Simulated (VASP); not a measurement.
Computed with PBE GGA, VASP's PBE PAW potentials (set 64) (plane waves; VASP).

The input files of a VASP run:

### POSCAR
```
Ni
1
    0.0000000000     1.7563027038     1.7563027038
    1.7563027038     0.0000000000     1.7563027038
    1.7563027038     1.7563027038     0.0000000000
Ni
1
Direct
  0.0000000000   0.0000000000   0.0000000000
```

KPOINTS:
```
kpoints
0
G
  20 20 20
```

**INCAR**
```
SYSTEM = Ni
PREC = Accurate
ENCUT = 400
EDIFF = 1E-7
NELM = 100
ALGO = Normal
LREAL = .FALSE.
LASPH = .TRUE.
ISMEAR = -5
GGA = PE
LMAXMIX = 4
ISPIN = 2
LORBIT = 10
LWAVE = .FALSE.
LCHARG = .TRUE.
GGA_COMPAT = .FALSE.
```

POTCAR, in this order: Ni (PBE.64 set). Program: vasp_std. The INCAR's line for the spin-polarised start is left out here.

The resulting files:

**OUTCAR**
```
 ion  position               nearest neighbor table
   1  0.000  0.000  0.000-
  LATTYP: Found a face centered cubic cell.
 ALAT       =     3.5126054076
 Subroutine PRICEL returns:
 Original cell was already a primitive cell.
 Subroutine GETGRP returns: Found 48 space group operations
The static configuration has the point symmetry O_h .
The dynamic configuration has the point symmetry O_h .
The overall configuration has the point symmetry O_h .
 Subroutine INISYM returns: Found 48 space group operations
 Subroutine IBZKPT returns following result:
 Found    256 irreducible k-points:

 Following reciprocal coordinates:
            Coordinates               Weight
  0.000000  0.000000  0.000000      1.000000
  0.050000  0.000000  0.000000      8.000000
  0.100000  0.000000  0.000000      8.000000
  0.150000  0.000000  0.000000      8.000000
  0.200000  0.000000  0.000000      8.000000
  0.250000  0.000000  0.000000      8.000000
  0.300000  0.000000  0.000000      8.000000
  0.350000  0.000000  0.000000      8.000000
  0.400000  0.000000  0.000000      8.000000
  0.450000  0.000000  0.000000      8.000000
  0.500000  0.000000  0.000000      4.000000
  0.050000  0.050000  0.000000      6.000000
  0.100000  0.050000  0.000000     24.000000
  0.150000  0.050000  0.000000     24.000000
  0.200000  0.050000  0.000000     24.000000
  0.250000  0.050000  0.000000     24.000000
  0.300000  0.050000  0.000000     24.000000
  0.350000  0.050000  0.000000     24.000000
  0.400000  0.050000  0.000000     24.000000
  0.450000  0.050000  0.000000     24.000000
  0.500000  0.050000  0.000000     24.000000
 -0.450000  0.050000  0.000000     24.000000
 -0.400000  0.050000  0.000000     24.000000
 -0.350000  0.050000  0.000000     24.000000
 -0.300000  0.050000  0.000000     24.000000
 -0.250000  0.050000  0.000000     24.000000
 -0.200000  0.050000  0.000000     24.000000
 -0.150000  0.050000  0.000000     24.000000
 -0.100000  0.050000  0.000000     24.000000
 -0.050000  0.050000  0.000000     12.000000
  0.100000  0.100000  0.000000      6.000000
  0.150000  0.100000  0.000000     24.000000
  0.200000  0.100000  0.000000     24.000000
  0.250000  0.100000  0.000000     24.000000
  0.300000  0.100000  0.000000     24.000000
  0.350000  0.100000  0.000000     24.000000
  0.400000  0.100000  0.000000     24.000000
  0.450000  0.100000  0.000000     24.000000
  0.500000  0.100000  0.000000     24.000000
 -0.450000  0.100000  0.000000     24.000000
   k-points           NKPTS =    256   k-points in BZ     NKDIM =    256   number of bands    NBANDS=      9
   number of dos      NEDOS =    301   number of ions     NIONS =      1
   total plane-waves  NPLWV =   4096
   dimension x,y,z NGX =    16 NGY =   16 NGZ =   16
   dimension x,y,z NGXF=    32 NGYF=   32 NGZF=   32
   ions per type =               1
   PREC   = accura    normal or accurate (medium, high low for compatibility)
   ISTART =      0    job   : 0-new  1-cont  2-samecut
   ICHARG =      2    charge: 1-file 2-atom 10-const
   ISPIN  =      2    spin polarized calculation?
   LNONCOLLINEAR =      F non collinear calculations
   LSORBIT =      F    spin-orbit coupling
   INIWAV =      1    electr: 0-lowe 1-rand  2-diag
   ENCUT  =  400.0 eV  29.40 Ry    5.42 a.u.   4.05  4.05  4.05*2*pi/ulx,y,z
   NELM   =    100;   NELMIN=  2; NELMDL= -5     # of ELM steps
   EDIFF  = 0.1E-06   stopping-criterion for ELM
   LREAL  =      F    real-space projection
   NLSPLINE    = F    spline interpolate recip. space projectors
   LMAXMIX     =    4 max onsite mixed and CHGCAR
...
```

**OSZICAR**
```
       N       E                     dE             d eps       ncg     rms          rms(c)
DAV:   1     0.182843867857E+02    0.18284E+02   -0.41247E+03  9609   0.117E+03
DAV:   2    -0.616834033215E+01   -0.24453E+02   -0.23707E+02  9275   0.149E+02
DAV:   3    -0.649014545013E+01   -0.32181E+00   -0.32150E+00 10746   0.223E+01
DAV:   4    -0.649298452252E+01   -0.28391E-02   -0.28338E-02 10400   0.186E+00
DAV:   5    -0.649305339680E+01   -0.68874E-04   -0.68727E-04 10660   0.247E-01    0.996E+00
DAV:   6    -0.581155554726E+01    0.68150E+00   -0.16883E+01  9677   0.665E+01    0.597E+00
DAV:   7    -0.549004040613E+01    0.32152E+00   -0.28335E+00  9722   0.255E+01    0.195E+00
DAV:   8    -0.547451833931E+01    0.15522E-01   -0.22141E-02 13047   0.173E+00    0.948E-01
DAV:   9    -0.547205072571E+01    0.24676E-02   -0.18955E-03 13493   0.440E-01    0.255E-01
DAV:  10    -0.547152180165E+01    0.52892E-03   -0.48437E-04 12736   0.188E-01    0.384E-02
DAV:  11    -0.547149642479E+01    0.25377E-04   -0.76526E-05 11826   0.104E-01    0.307E-02
DAV:  12    -0.547149423548E+01    0.21893E-05   -0.14759E-06 10933   0.170E-02    0.124E-02
DAV:  13    -0.547149611863E+01   -0.18831E-05   -0.48108E-07  9863   0.999E-03    0.476E-03
DAV:  14    -0.547149638900E+01   -0.27038E-06   -0.65883E-08  4785   0.369E-03    0.586E-04
DAV:  15    -0.547149642056E+01   -0.31561E-07   -0.66912E-09  4706   0.992E-04
   1 F= -.54714964E+01 E0= -.54714964E+01  d E =0.000000E+00  mag=     0.6154
```

**OUTCAR**
```
------------------------ aborting loop because EDIFF is reached ----------------------------------------
  FORCE on cell =-STRESS in cart. coord.  units (eV):
  Direction    XX          YY          ZZ          XY          YZ          ZX
  --------------------------------------------------------------------------------------
  Total        0.0137805      0.0137805      0.0137805      0.0000000      0.0000000      0.0000000
  in kB        2.0377385      2.0377385      2.0377385      0.0000000      0.0000000      0.0000000
  external PRESSURE =       2.0377385 kB  Pullay stress =       0.0000000 kB
  volume of cell :       10.83
      direct lattice vectors                 reciprocal lattice vectors
     0.000000000  1.756302704  1.756302704    -0.284688966  0.284688966  0.284688966
     1.756302704  0.000000000  1.756302704     0.284688966 -0.284688966  0.284688966
     1.756302704  1.756302704  0.000000000     0.284688966  0.284688966 -0.284688966
 POSITION                                       TOTAL-FORCE (eV/Angst)
 -----------------------------------------------------------------------------------
      0.00000      0.00000      0.00000        -0.000000      0.000000     -0.000000
 -----------------------------------------------------------------------------------
    total drift:                                0.000000      0.000000      0.000000
  FREE ENERGIE OF THE ION-ELECTRON SYSTEM (eV)
  ---------------------------------------------------
  free  energy   TOTEN  =        -5.4714964206 eV

  energy  without entropy=       -5.4714964206  energy(sigma->0) =       -5.47149642

 total charge

# of ion       s       p       d       tot
------------------------------------------
    1        0.500   0.501   8.314   9.314

 magnetization (x)

# of ion       s       p       d       tot
------------------------------------------
    1       -0.007  -0.026   0.660   0.627
```
(Selected blocks of OUTCAR.)

The run has a spin-polarised start. For a metal the tetrahedron method with Blöchl corrections gives inexact stress and forces.

The structure comes from a computed database's Ni entry (Fm-3m); how it stands against other phases isn't given here. It was relaxed first.
